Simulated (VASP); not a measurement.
# Li (Im-3m) in VASP: a series of runs, part 2 of 2

VASP 6.6.1. The steps go on from the part before.

### Step 3. Single point, r2SCAN

This run uses another cell than the first one, of 21.02 Å³/atom.

Input file POSCAR:

```
Li
1.0
   -1.7384569491      1.7384569491      1.7384569491
    1.7384569491     -1.7384569491      1.7384569491
    1.7384569491      1.7384569491     -1.7384569491
Li
1
Direct
    0.0000000000      0.0000000000      0.0000000000
```

Input file INCAR.step1:

```
SYSTEM = Li
PREC     = Accurate       ! precision mode
ENCUT    = 520            ! plane-wave cutoff, eV
ISMEAR   = 0              ! smearing method
SIGMA    = 0.05           ! smearing width, eV
LREAL    = .False.        ! projectors in reciprocal space
LASPH    = .True.         ! aspherical terms in the spheres
NELM     = 100            ! most SCF steps
NBANDS   = 8              ! bands
GGA      = PE             ! functional
ALGO     = Normal         ! electronic algorithm
EDIFF    = 1E-4           ! SCF threshold, eV
LWAVE    = .True.         ! write WAVECAR
LCHARG   = .False.        ! write CHGCAR
```

Input file INCAR.step2:

```
SYSTEM = Li
PREC     = Accurate       ! precision mode
ENCUT    = 520            ! plane-wave cutoff, eV
EDIFF    = 1E-6           ! SCF threshold, eV
ISMEAR   = 0              ! smearing method
SIGMA    = 0.05           ! smearing width, eV
LREAL    = .False.        ! projectors in reciprocal space
LASPH    = .True.         ! aspherical terms in the spheres
NELM     = 100            ! most SCF steps
ALGO     = Normal         ! electronic algorithm
ISIF     = 2              ! what is computed and relaxed
LWAVE    = .False.        ! write WAVECAR
LCHARG   = .True.         ! write CHGCAR
METAGGA  = R2SCAN         ! meta-GGA
LMIXTAU  = .True.       
LELF     = .True.         ! ELF
LVHAR    = .True.       
NBANDS   = 8              ! bands
ISTART   = 1
```

Input file KPOINTS:

```
Automatic mesh
0
Gamma
  18 18 18
  0 0 0
```

Potentials or basis: VASP PAW PBE potentials, release 64 (Li_sv).

Launch:

```sh
> cat potpaw_PBE.64/Li_sv/POTCAR > POTCAR
> cp INCAR.step1 INCAR
> mpirun -np 1 vasp_std > vasp.out
> cp INCAR.step2 INCAR
> mpirun -np 1 vasp_std > vasp.out
```

OUTCAR:

```text
SYSTEM = Li
   PREC = Accurate
   ENCUT = 520
   EDIFF = 1E-6
   ISMEAR = 0
   LREAL = .False.
   LASPH = .True.
   NELM = 100
   ISIF = 2
   METAGGA = R2SCAN
   ISTART = 1

 ion  position               nearest neighbor table
   1  0.000  0.000  0.000-

  LATTYP: Found a body centered cubic cell.
 ALAT       =     3.4769138982

  Lattice vectors:

 A1 = (  -1.7384569491,   1.7384569491,   1.7384569491)
 A2 = (   1.7384569491,  -1.7384569491,   1.7384569491)
 A3 = (   1.7384569491,   1.7384569491,  -1.7384569491)

Analysis of symmetry for initial positions (statically):
=====================================================================
 Subroutine PRICEL returns:
 Original cell was already a primitive cell.

 Routine SETGRP: Setting up the symmetry group for a
 body centered cubic supercell.

 Subroutine GETGRP returns: Found 48 space group operations
 (whereof 48 operations were pure point group operations)
 out of a pool of 48 trial point group operations.

The static configuration has the point symmetry O_h .

Analysis of symmetry for dynamics (positions and initial velocities):
=====================================================================
 Subroutine PRICEL returns:
 Original cell was already a primitive cell.

 Routine SETGRP: Setting up the symmetry group for a
 body centered cubic supercell.

 Subroutine GETGRP returns: Found 48 space group operations
 (whereof 48 operations were pure point group operations)
 out of a pool of 48 trial point group operations.

The dynamic configuration has the point symmetry O_h .

 Subroutine INISYM returns: Found 48 space group operations
 (whereof 48 operations are pure point group operations),
 and found     1 'primitive' translations

----------------------------------------------------------------------------------------

                                     Primitive cell

[... 103 lines left out ...]
   ISMEAR =     0;   SIGMA  =   0.05  broadening in eV -4-tet -1-fermi 0-gaus
   EFERMI_NEDOS =   21; number of points for ismear=-14 and -15
   IALGO  =     38    algorithm
   IMIX   =      4    mixing-type and parameters
     AMIX     =   0.40;   BMIX     =  1.00
     AMIX_MAG =   1.60;   BMIX_MAG =  1.00
  volume/ion in A,a.u.               =      21.02       141.82
  Fermi-wavevector in a.u.,A,eV,Ry     =   0.855588  1.616827  9.959882  0.732031
  Thomas-Fermi vector in A             =   1.972360
   LORBIT       =      0    0 simple, 1 ext, 2 COOP (PROOUT), +10 PAW based schemes
   METAGGA = R2SCAN    functional components
   LHFCALC =     F    Hartree Fock is set to
   AEXX    =    0.0000 exact exchange contribution
   IVDW    =     0    specifies the selected vdW correction
   LEPSILON=     F    determine dielectric tensor
   LRPA    =     F    only Hartree local field effects (RPA)
 non-spin polarized calculation
 Gauss-broadening in eV      SIGMA  =   0.05
  energy-cutoff  :      520.00
  volume of cell :       21.02
 maximum number of plane-waves:       586
   NGX = 11   NGY = 11   NGZ = 11

 number of electron       2.9999991 magnetization

 Free energy of the ion-electron system (eV)
  ---------------------------------------------------
  ext. energy  EPLUGINS =         0.00000000
  ---------------------------------------------------
  free energy    TOTEN  =        -2.38208085 eV

  energy without entropy =       -2.38145630  energy(sigma->0) =       -2.38176858

 E-fermi :   0.5508     XC(G=0):  -7.3536

 val. band max:        0.5284164447   @ k =  -0.4444   0.4444   0.0556
 cond. band min:       0.5761103413   @ k =   0.3333   0.1667   0.0000
 fundamental gap:      0.0476938965
 Fermi energy:         0.5508025767

 k-point     1 :       0.0000    0.0000    0.0000
  band No.  band energies     occupation
      1     -47.6154      2.00000
      2      -3.2702      2.00000
      3      16.4639      0.00000
      4      16.4654      0.00000
      5      16.4654      0.00000
      6      20.6195      0.00000
      7      20.6198      0.00000
      8      20.6198      0.00000
[... 243 lines left out ...]
 k-point    24 :       0.3889    0.1111    0.0000
  band No.  band energies     occupation
      1     -47.5976      2.00000
      2       0.6770      0.00036
      3       4.5164      0.00000
      4      10.3607      0.00000
      5      12.3066      0.00000
      6      17.1212      0.00000
      7      19.1665      0.00000
      8      23.7954      0.00000

 [... further k-points ...]
[... 5 lines left out ...]
  --------------------------------------------------------------------------------------
  -------------------------------------------------------------------------------------
  Total       -0.0300885     -0.0300885     -0.0300885     -0.0000000      0.0000000      0.0000000
  in kB       -2.2938226     -2.2938226     -2.2938226     -0.0000000      0.0000000      0.0000000
  external PRESSURE =      -2.2938226 kB  Pullay stress =       0.0000000 kB

 VOLUME and BASIS-vectors are now :
 -----------------------------------------------------------------------------
  energy-cutoff  :      520.00
  volume of cell :       21.02
      direct lattice vectors                 reciprocal lattice vectors
    -1.738456949  1.738456949  1.738456949     0.000000000  0.287611379  0.287611379
     1.738456949 -1.738456949  1.738456949     0.287611379  0.000000000  0.287611379
     1.738456949  1.738456949 -1.738456949     0.287611379  0.287611379  0.000000000

 POSITION                                       TOTAL-FORCE (eV/Angst)
 -----------------------------------------------------------------------------------
      0.00000      0.00000      0.00000         0.000000     -0.000000      0.000000
 -----------------------------------------------------------------------------------
    total drift:                                0.000000      0.000000     -0.000000

  FREE ENERGIE OF THE ION-ELECTRON SYSTEM (eV)
  ---------------------------------------------------
  free  energy   TOTEN  =        -2.3820808514 eV

  energy  without entropy=       -2.3814563044  energy(sigma->0) =       -2.38176858
```

OUTCAR.step1:

```text
SYSTEM = Li
   PREC = Accurate
   ENCUT = 520
   ISMEAR = 0
   LREAL = .False.
   LASPH = .True.
   NELM = 100
[... 480 lines left out ...]
 -----------------------------------------------------------------------------------
      0.00000      0.00000      0.00000         0.000000     -0.000000      0.000000
 -----------------------------------------------------------------------------------
    total drift:                                0.000000      0.000000     -0.000000

  FREE ENERGIE OF THE ION-ELECTRON SYSTEM (eV)
  ---------------------------------------------------
  free  energy   TOTEN  =        -1.9042033339 eV

  energy  without entropy=       -1.9035206483  energy(sigma->0) =       -1.90386199
```

OSZICAR.step1:

```text
N       E                     dE             d eps       ncg     rms          rms(c)
DAV:   1    -0.135519630439E+00   -0.13552E+00   -0.73996E+02  3160   0.266E+02
DAV:   2    -0.188588375193E+01   -0.17504E+01   -0.16455E+01  4656   0.337E+01
DAV:   3    -0.190554872706E+01   -0.19665E-01   -0.19664E-01  3520   0.288E+00
DAV:   4    -0.190588459027E+01   -0.33586E-03   -0.33586E-03  4688   0.305E-01
DAV:   5    -0.190588514732E+01   -0.55704E-06   -0.55706E-06  3536   0.119E-02    0.231E-01
DAV:   6    -0.190475400075E+01    0.11311E-02   -0.28380E-04  5040   0.670E-02    0.131E-01
DAV:   7    -0.190420407648E+01    0.54992E-03   -0.66515E-04  4896   0.102E-01    0.273E-02
DAV:   8    -0.190420333387E+01    0.74261E-06   -0.56856E-06  1776   0.186E-02
   1 F= -.19042033E+01 E0= -.19038620E+01  d E =-.682686E-03
```

Run time: 1.8 min. Hardware: 1 thread of Intel Xeon Platinum 8175M at 2.50GHz (Skylake/Cascade Lake), shared host; peak memory 0.15 GiB.

Results:

```yaml
Free_energy: -2.3821 eV
Band_gap_on_the_k_mesh: zero (an odd number of electrons leaves a band half filled)
```

Caveat: the cutoff is under 1.25 times the usual one of these potentials, so pressure, stress and relaxed cells hold a basis-set (Pulay) error; the PAW data sets were made with another functional, which shifts forces and pressure a little.

### Step 4. Single point, r2SCAN

This run uses another cell than the first one, of 21.02 Å³/atom.

Input file POSCAR:

```
Li
1.0
   -1.7384569489      1.7384569489      1.7384569489
    1.7384569489     -1.7384569489      1.7384569489
    1.7384569489      1.7384569489     -1.7384569489
Li
1
Direct
    0.0000000000      0.0000000000      0.0000000000
```

INCAR.step1 is that of step 3.

INCAR.step2 is that of step 3.

KPOINTS is that of step 3.

Launch:

```sh
> cat potpaw_PBE.64/Li_sv/POTCAR > POTCAR
> cp INCAR.step1 INCAR
> mpirun -np 1 vasp_std > vasp.out
> cp INCAR.step2 INCAR
> mpirun -np 1 vasp_std > vasp.out
```

It took 2.6 min on 1 thread of AMD EPYC 7R13 (Zen 3), shared host; peak memory 0.12 GiB.

The run converged. Its results:

| Item | Value |
| --- | --- |
| Free energy | -2.3821 eV |
| Band gap on the k mesh | zero (an odd number of electrons leaves a band half filled) |

Levels at points of the mesh, in eV from the Fermi level:
```tsv
k point	band 1	band 2	band 3	band 4
(0.00, 0.00, 0.00)	-48.17	-3.82	15.91	15.91
(0.50, 0.00, 0.00)	-48.15	0.27	3.39	11.20
(0.50, 0.50, 0.50)	-48.14	5.93	5.93	5.93
```

Caveat: the cutoff is under 1.25 times the usual one of these potentials, so pressure, stress and relaxed cells hold a basis-set (Pulay) error; the PAW data sets were made with another functional, which shifts forces and pressure a little.
